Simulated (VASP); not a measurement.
# Be₁₁C₆: nudged elastic band

Be₁₁C₆, defect, 17 atoms in the cell. PBE, nudged elastic band; PAW potentials C, Be (PBE set).

Path: a Be atom hops into a neighbouring Be vacancy; Moving images: 1.

## Input

INCAR.step1:
```
SYSTEM = Be11C6
ALGO = Normal
EDIFF = 1E-6
EDIFFG = -0.02
ENCUT = 400
IBRION = 2
ISIF = 2
ISMEAR = 0
ISYM = 0
KPAR = 8
LASPH = .True.
LCHARG = .False.
LREAL = .False.
LWAVE = .False.
NELM = 100
NSW = 100
POTIM = 0.5
PREC = Normal
SIGMA = 0.05
```

INCAR.step3, as INCAR.step1 but for:
```
- EDIFFG = -0.02
- IBRION = 2
- ISIF = 2
- POTIM = 0.5
+ EDIFFG = -0.05
+ IBRION = 1
+ IMAGES = 1
+ POTIM = 0.3
+ SPRING = -5
```

KPOINTS:
```
k-points
0
Gamma
  6 6 6
```

00/POSCAR:
```
Be11C6
1.0
    0.0000000000      2.1650000000      2.1650000000
    4.3300000000      0.0000000000      4.3300000000
    6.4950000000      6.4950000000      0.0000000000
C Be
6 11
Direct
    0.9962543133      0.0012729011      0.0016492585
    0.0099707990      0.9862651053      0.3358094430
    0.9996891241      0.0012923223      0.6660129460
    0.0096366738      0.5058350792      0.9896932862
    0.9823519595      0.5072401642      0.3402941376
    0.0006191344      0.4999540345      0.6662898958
    0.7580938263      0.3735954002      0.5788822837
    0.7472877969      0.3780075597      0.9164730662
    0.7557569216      0.8679426157      0.2508577669
    0.7527481894      0.8844837657      0.5751729975
    0.7401602527      0.8665246060      0.9288790206
    0.2166665562      0.1420948965      0.0941542820
    0.2630987261      0.1536402436      0.3888239865
    0.2506672678      0.1195465568      0.7531943226
    0.2569201035      0.5879245805      0.1034442029
    0.2594723080      0.6185218122      0.4146761143
    0.2506060473      0.6308583564      0.7456929897
```

01/POSCAR:
```
Be11C6
1.0
    0.0000000000      2.1650000000      2.1650000000
    4.3300000000      0.0000000000      4.3300000000
    6.4950000000      6.4950000000      0.0000000000
C Be
6 11
Direct
    1.0221949449     -0.0104233454     -0.0076873074
    0.0154495419      0.9690600414      0.3437046527
    1.0140841558     -0.0062575046      0.6613679568
    0.0139622226      0.5162340790      0.9798247584
    1.0072168133      0.4957174704      0.3312167189
    0.0153276067      0.4915516189      0.6621614577
    0.7697523607      0.3692782740      0.5743403442
    0.7586822710      0.3555205597      0.9241873652
    0.7652343861      0.8804190034      0.2359046321
    0.7640912045      0.8686471488      0.5781390055
    0.7511590981      0.8698908105      0.9191626825
    0.0147058799      0.2426470601      0.1617647067
    0.2707295048      0.1297735624      0.3993420364
    0.2596594088      0.1160158359      0.7491890688
    0.2641773889      0.6048751013      0.0876247813
    0.2782526586      0.6154033066      0.4043667352
    0.2653205535      0.6166469777      0.7453904049
```

02/POSCAR:
```
Be11C6
1.0
    0.0000000000      2.1650000000      2.1650000000
    4.3300000000      0.0000000000      4.3300000000
    6.4950000000      6.4950000000      0.0000000000
C Be
6 11
Direct
    1.0470597949     -0.0219460401     -0.0167647236
    0.0197750946      0.9794590396      0.3338361230
    1.0287926325     -0.0146599219      0.6572395164
    0.0194409614      0.4990290186      0.9877199693
    1.0331574492      0.4840212247      0.3218801505
    0.0297226344      0.4840017937      0.6575164708
    0.7787444987      0.3657475544      0.5703350908
    0.7663130558      0.3316538806      0.9347054094
    0.7724916727      0.8973695170      0.2200852137
    0.7788057065      0.8544357659      0.5778364265
    0.7699394519      0.8667723086      0.9088532987
   -0.1872547970      0.3431992225      0.2293751328
    0.2821239725      0.1072865605      0.4070563407
    0.2713179468      0.1116987077      0.7446471289
    0.2736548521      0.6173514953      0.0726716436
    0.2892515009      0.6187695078      0.3946504016
    0.2766635721      0.6008103653      0.7483564068
```

POSCAR.step1:
```
Be11C6
1.0
    0.0000000000      2.1650000000      2.1650000000
    4.3300000000      0.0000000000      4.3300000000
    6.4950000000      6.4950000000      0.0000000000
C Be
6 11
Direct
    0.0000000000      0.0000000000      0.0000000000
    0.0000000000      0.0000000000      0.3333333333
    0.0000000000      0.0000000000      0.6666666667
    0.0000000000      0.5000000000      0.0000000000
    0.0000000000      0.5000000000      0.3333333333
    0.0000000000      0.5000000000      0.6666666667
    0.7500000000      0.3750000000      0.5833333333
    0.7500000000      0.3750000000      0.9166666667
    0.7500000000      0.8750000000      0.2500000000
    0.7500000000      0.8750000000      0.5833333333
    0.7500000000      0.8750000000      0.9166666667
    0.2500000000      0.1250000000      0.0833333333
    0.2500000000      0.1250000000      0.4166666667
    0.2500000000      0.1250000000      0.7500000000
    0.2500000000      0.6250000000      0.0833333333
    0.2500000000      0.6250000000      0.4166666667
    0.2500000000      0.6250000000      0.7500000000
```

POSCAR.step2:
```
Be11C6
1.0
    0.0000000000      2.1650000000      2.1650000000
    4.3300000000      0.0000000000      4.3300000000
    6.4950000000      6.4950000000      0.0000000000
C Be
6 11
Direct
    0.0000000000      0.0000000000      0.0000000000
    0.0000000000      0.0000000000      0.3333333333
    0.0000000000      0.0000000000      0.6666666667
    0.0000000000      0.5000000000      0.0000000000
    0.0000000000      0.5000000000      0.3333333333
    0.0000000000      0.5000000000      0.6666666667
    0.7500000000      0.3750000000      0.5833333333
    0.7500000000      0.3750000000      0.9166666667
    0.7500000000      0.8750000000      0.2500000000
    0.7500000000      0.8750000000      0.5833333333
    0.7500000000      0.8750000000      0.9166666667
   -0.2500000000      0.3750000000      0.2500000000
    0.2500000000      0.1250000000      0.4166666667
    0.2500000000      0.1250000000      0.7500000000
    0.2500000000      0.6250000000      0.0833333333
    0.2500000000      0.6250000000      0.4166666667
    0.2500000000      0.6250000000      0.7500000000
```

Commands (each step's output is kept before the next begins):
```
cat potpaw_PBE.64/C/POTCAR potpaw_PBE.64/Be/POTCAR > POTCAR
cp INCAR.step1 INCAR
cp POSCAR.step1 POSCAR
mpirun -np 8 vasp_std > vasp.out
cp POSCAR.step2 POSCAR
mpirun -np 8 vasp_std > vasp.out
# 00 and 02 hold the relaxed ends, the second shifted as a whole so that the mean position stays; the images between are interpolated (pair-distance (IDPP))
cp INCAR.step3 INCAR
mpirun -np 8 vasp_std > vasp.out
```

## Result

- Barrier (eV): 0.732
- Barrier of the reverse step (eV): 0.732
- Energy of the second end over the first (eV): 0.000
- Top of the path (share of its length): 0.50
- Length of the path (Å): 1.91
- Steps of the band: 5
- Ionic steps, all stages: 29
- Electronic steps, all stages: 208

Energy along the relaxed band:

| Image | Distance along the path (Å) | Energy above the first end (eV) | Slope along the path (eV/Å) | Largest force across the path (eV/Å) |
|---|---|---|---|---|
| 0 | 0.000 | 0.000 | relaxed end |  |
| 1 | 0.953 | 0.732 | -0.000 | 0.045 |
| 2 | 1.906 | 0.000 | relaxed end |  |

The cell is CBe2 (18 atoms) with one Be atom missing.

The two ends have the same energy within 0.01 eV.

Limits: the cell holds 17 atoms, so the vacancy or interstitial meets its own images and the barrier isn't that of a lone defect; the middle image stays on the straight, symmetric line between the sites; a way around it wasn't tried; a single image in the middle can't show two humps with a dip between them, and says nothing of the springs.

VASP 6.6.1 took 480 s on 8 cores (Intel Xeon Platinum 8488C (Sapphire Rapids)), a shared host.
